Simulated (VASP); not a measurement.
These are PW91 GGA, VASP's PBE PAW potentials (set 64) (plane waves; VASP 6.6.1) values and carry that method's errors.

VASP ran on this input.

KPOINTS:
```
Automatic mesh
0
Gamma
5 5 5
0 0 0
```

### POSCAR
```
K2S
5.1602210
  0.0000000000   0.7071067475   0.7071067475
  0.7071067475   0.0000000000   0.7071067475
  0.7071067475   0.7071067475   0.0000000000
K S
2 1
Cart
  0.3535533738   0.3535533738   0.3535533738
  1.0606601213   1.0606601213   1.0606601213
  0.7071067475   0.0000000000   0.7071067475
```

### INCAR
```
ISIF=2   ! forces and stress, cell fixed
LASPH=.True.   ! aspherical one-centre terms
LREAL=.False.   ! projection in real space or not
SIGMA=0.05
PREC=Accurate
EDIFF=1E-7   ! SCF stop (eV)
SYSTEM=K2S
NELM=100   ! most electronic steps
LWAVE=.False.
ISMEAR=0   ! Gaussian
ALGO=Normal   ! blocked Davidson
LCHARG=.False.
GGA=91   ! PW91
ENCUT=520
```

POTCAR, in this order: K_sv S (PBE.64 set). Program: vasp_std.

What VASP printed:

### OUTCAR
```
 ion  position               nearest neighbor table
   1  0.250  0.250  0.250-   3 3.16   3 3.16   3 3.16   3 3.16   2 3.65   2 3.65   2 3.65   2 3.65
                             2 3.65   2 3.65
   2  0.750  0.750  0.750-   3 3.16   3 3.16   3 3.16   3 3.16   1 3.65   1 3.65   1 3.65   1 3.65
                             1 3.65   1 3.65
   3  0.000  0.000  0.000-   1 3.16   2 3.16   2 3.16   2 3.16   2 3.16   1 3.16   1 3.16   1 3.16
  LATTYP: Found a face centered cubic cell.
 ALAT       =     7.2976541754
 Subroutine PRICEL returns:
 Original cell was already a primitive cell.
 Subroutine GETGRP returns: Found 48 space group operations
The static configuration has the point symmetry O_h .
The dynamic configuration has the point symmetry O_h .
 Subroutine INISYM returns: Found 48 space group operations
 Subroutine IBZKPT returns following result:
 Found     10 irreducible k-points:

 Following reciprocal coordinates:
            Coordinates               Weight
  0.000000  0.000000  0.000000      1.000000
  0.200000  0.000000  0.000000      8.000000
  0.400000  0.000000  0.000000      8.000000
  0.200000  0.200000  0.000000      6.000000
  0.400000  0.200000  0.000000     24.000000
 -0.400000  0.200000  0.000000     24.000000
...
```

**OSZICAR**
```
       N       E                     dE             d eps       ncg     rms          rms(c)
DAV:   1     0.162735865864E+03    0.16274E+03   -0.11239E+04   320   0.130E+03
DAV:   2     0.421171692587E+00   -0.16231E+03   -0.15909E+03   376   0.348E+02
DAV:   3    -0.106771348473E+02   -0.11098E+02   -0.11081E+02   600   0.732E+01
DAV:   4    -0.109321412158E+02   -0.25501E+00   -0.25495E+00   432   0.102E+01
DAV:   5    -0.109463190760E+02   -0.14178E-01   -0.14178E-01   536   0.148E+00    0.562E+00
DAV:   6    -0.955890780273E+01    0.13874E+01   -0.41727E+00   368   0.889E+00    0.504E+00
DAV:   7    -0.947732561400E+01    0.81582E-01   -0.11430E+00   400   0.400E+00    0.393E+00
DAV:   8    -0.949196560737E+01   -0.14640E-01   -0.22570E-01   360   0.217E+00    0.522E-01
DAV:   9    -0.948743485773E+01    0.45307E-02   -0.63220E-02   432   0.929E-01    0.445E-01
DAV:  10    -0.949206226985E+01   -0.46274E-02   -0.71396E-03   368   0.407E-01    0.746E-02
DAV:  11    -0.949241861643E+01   -0.35635E-03   -0.19415E-03   432   0.173E-01    0.315E-02
DAV:  12    -0.949264784207E+01   -0.22923E-03   -0.91146E-04   360   0.119E-01    0.461E-02
DAV:  13    -0.949264149804E+01    0.63440E-05   -0.57510E-05   512   0.281E-02    0.237E-02
DAV:  14    -0.949263947356E+01    0.20245E-05   -0.15393E-05   384   0.141E-02    0.674E-03
DAV:  15    -0.949263939920E+01    0.74369E-07   -0.63351E-07   432   0.447E-03
   1 F= -.94926394E+01 E0= -.94926394E+01  d E =-.123383E-10
```

### OUTCAR
```
------------------------ aborting loop because EDIFF is reached ----------------------------------------
  FORCE on cell =-STRESS in cart. coord.  units (eV):
  Direction    XX          YY          ZZ          XY          YZ          ZX
  --------------------------------------------------------------------------------------
  Total        0.8422310      0.8422310      0.8422310      0.0000000     -0.0000000      0.0000000
  in kB       13.8883925     13.8883925     13.8883925      0.0000000     -0.0000000      0.0000000
  external PRESSURE =      13.8883925 kB  Pullay stress =       0.0000000 kB
  volume of cell :       97.16
      direct lattice vectors                 reciprocal lattice vectors
     0.000000000  3.648827088  3.648827088    -0.137030335  0.137030335  0.137030335
     3.648827088  0.000000000  3.648827088     0.137030335 -0.137030335  0.137030335
     3.648827088  3.648827088  0.000000000     0.137030335  0.137030335 -0.137030335
  FREE ENERGIE OF THE ION-ELECTRON SYSTEM (eV)
  ---------------------------------------------------
  free  energy   TOTEN  =        -9.4926393992 eV

  energy  without entropy=       -9.4926393992  energy(sigma->0) =       -9.49263940
```
(Selected blocks of OUTCAR.)

The compound is K2S in the antifluorite structure. This cell is one point of a volume scan, at 0.94 of the reference volume.
